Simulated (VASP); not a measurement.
Output of a VASP run:

OSZICAR:
```
       N       E                     dE             d eps       ncg     rms          rms(c)
DAV:   1     0.167904767749E+03    0.16790E+03   -0.10266E+04  2496   0.163E+03
DAV:   2    -0.128521639856E+02   -0.18076E+03   -0.17343E+03  2712   0.528E+02
DAV:   3    -0.235864670172E+02   -0.10734E+02   -0.10152E+02  3580   0.104E+02
DAV:   4    -0.242889137132E+02   -0.70245E+00   -0.69489E+00  3896   0.268E+01
DAV:   5    -0.243194236503E+02   -0.30510E-01   -0.30459E-01  3732   0.453E+00    0.130E+01
DAV:   6    -0.206854031959E+02    0.36340E+01   -0.19550E+01  3876   0.388E+01    0.389E+00
DAV:   7    -0.205517150755E+02    0.13369E+00   -0.80494E-01  3596   0.965E+00    0.229E+00
DAV:   8    -0.205493698292E+02    0.23452E-02   -0.12033E-01  3388   0.384E+00    0.650E-01
DAV:   9    -0.205466477746E+02    0.27221E-02   -0.23276E-02  3400   0.121E+00    0.309E-01
DAV:  10    -0.205470038914E+02   -0.35612E-03   -0.14536E-03  3860   0.484E-01    0.123E-01
DAV:  11    -0.205469091324E+02    0.94759E-04   -0.61818E-04  3076   0.188E-01    0.255E-02
DAV:  12    -0.205469090064E+02    0.12606E-06   -0.41621E-05  3732   0.982E-02    0.962E-03
DAV:  13    -0.205469085474E+02    0.45897E-06   -0.15352E-06  2524   0.132E-02
   1 F= -.19844172E+02 E0= -.19843891E+02  d E =-.198442E+02
       N       E                     dE             d eps       ncg     rms          rms(c)
DAV:   1    -0.208320314150E+02   -0.28512E+00   -0.12028E+01  2608   0.561E+01    0.511E+00
DAV:   2    -0.205299133157E+02    0.30212E+00   -0.94276E-01  3004   0.153E+01    0.174E+00
DAV:   3    -0.204737718833E+02    0.56141E-01   -0.26643E-01  4132   0.544E+00    0.675E-01
DAV:   4    -0.204796768253E+02   -0.59049E-02   -0.15193E-02  3700   0.104E+00    0.395E-01
DAV:   5    -0.204847088688E+02   -0.50320E-02   -0.15739E-02  4272   0.113E+00    0.355E-01
DAV:   6    -0.204859616060E+02   -0.12527E-02   -0.19007E-03  4504   0.408E-01    0.142E-01
DAV:   7    -0.204858557616E+02    0.10584E-03   -0.46788E-04  3212   0.225E-01    0.289E-02
DAV:   8    -0.204858463294E+02    0.94322E-05   -0.62089E-05  4120   0.797E-02    0.145E-02
DAV:   9    -0.204858461121E+02    0.21735E-06   -0.65345E-06  2860   0.346E-02
   2 F= -.19819475E+02 E0= -.19819173E+02  d E =0.246966E-01
       N       E                     dE             d eps       ncg     rms          rms(c)
DAV:   1    -0.206986697013E+02   -0.21282E+00   -0.56768E+00  2652   0.390E+01    0.324E+00
DAV:   2    -0.205666368196E+02    0.13203E+00   -0.53274E-01  3156   0.111E+01    0.124E+00
DAV:   3    -0.205372101488E+02    0.29427E-01   -0.92866E-02  4312   0.328E+00    0.330E-01
DAV:   4    -0.205387592059E+02   -0.15491E-02   -0.14228E-02  4328   0.102E+00    0.293E-01
DAV:   5    -0.205409218067E+02   -0.21626E-02   -0.24678E-03  4648   0.382E-01    0.133E-01
DAV:   6    -0.205415526381E+02   -0.63083E-03   -0.21229E-03  4432   0.395E-01    0.409E-02
DAV:   7    -0.205415539373E+02   -0.12992E-05   -0.22588E-04  3076   0.147E-01    0.165E-02
DAV:   8    -0.205415514099E+02    0.25274E-05   -0.18257E-05  3908   0.469E-02    0.499E-03
DAV:   9    -0.205415511703E+02    0.23953E-06   -0.74079E-07  1952   0.881E-03
   3 F= -.19850127E+02 E0= -.19849838E+02  d E =-.595538E-02
```

File OUTCAR:
```
------------------------ aborting loop because EDIFF is reached ----------------------------------------
  FORCE on cell =-STRESS in cart. coord.  units (eV):
  Direction    XX          YY          ZZ          XY          YZ          ZX
  --------------------------------------------------------------------------------------
  Total        0.6785399      0.6785399      0.6785399      0.0000000      0.0000000      0.0000000
  in kB       49.0682865     49.0682865     49.0682865      0.0000000      0.0000000      0.0000000
  external PRESSURE =      -0.9317135 kB  Pullay stress =      50.0000000 kB
  volume of cell :       22.16
      direct lattice vectors                 reciprocal lattice vectors
     0.000000000  2.229213623  2.229213623    -0.224294341  0.224294341  0.224294341
     2.229213623 -0.000000000  2.229213623     0.224294341 -0.224294341  0.224294341
     2.229213623  2.229213623  0.000000000     0.224294341  0.224294341 -0.224294341
  FREE ENERGIE OF THE ION-ELECTRON SYSTEM (eV)
  ---------------------------------------------------
  free  energy   TOTEN  =       -20.5415511703 eV

  energy  without entropy=      -20.5406829405  energy(sigma->0) =      -20.54126176
  enthalpy is  TOTEN    =       -19.8501271187 eV   P V=        0.6914240516

 reached required accuracy - stopping structural energy minimisation
```
(Selected blocks of OUTCAR.)

**POSCAR**
```
NbC
1
    0.0000000000     2.2413057009     2.2413057009
    2.2413057009     0.0000000000     2.2413057009
    2.2413057009     2.2413057009     0.0000000000
Nb C
1 1
Direct
  0.0000000000   0.0000000000   0.0000000000
  0.5000000000   0.5000000000   0.5000000000
```

Q: Write an INCAR and KPOINTS that could have produced this output.

A: This is not unique; one that fits is the input of the run itself, PBE GGA, plane waves, VASP's PBE PAW potentials (set 64).

**INCAR**
```
SYSTEM = NbC
PREC = Accurate
ENCUT = 620
EDIFF = 1E-6
NELM = 100
ALGO = Normal
LREAL = .FALSE.
LASPH = .TRUE.
ISMEAR = 1
SIGMA = 0.1
GGA = PE
LMAXMIX = 4
LWAVE = .FALSE.
LCHARG = .FALSE.
IBRION = 2
ISIF = 3
NSW = 40
EDIFFG = -0.02
PSTRESS = 50
```

### KPOINTS
```
Automatic mesh
0
gamma
 14 14 14
0 0 0
```

POTCAR, in this order: Nb_sv C (PBE.64 set). Program: vasp_std.

The compound is NbC in the rock salt structure. This run relaxes it under an external pressure of 5 GPa. Symmetry was kept, so distortions that lower it aren't found. The electron count is odd and the run is not spin-polarised, which forces a metal.
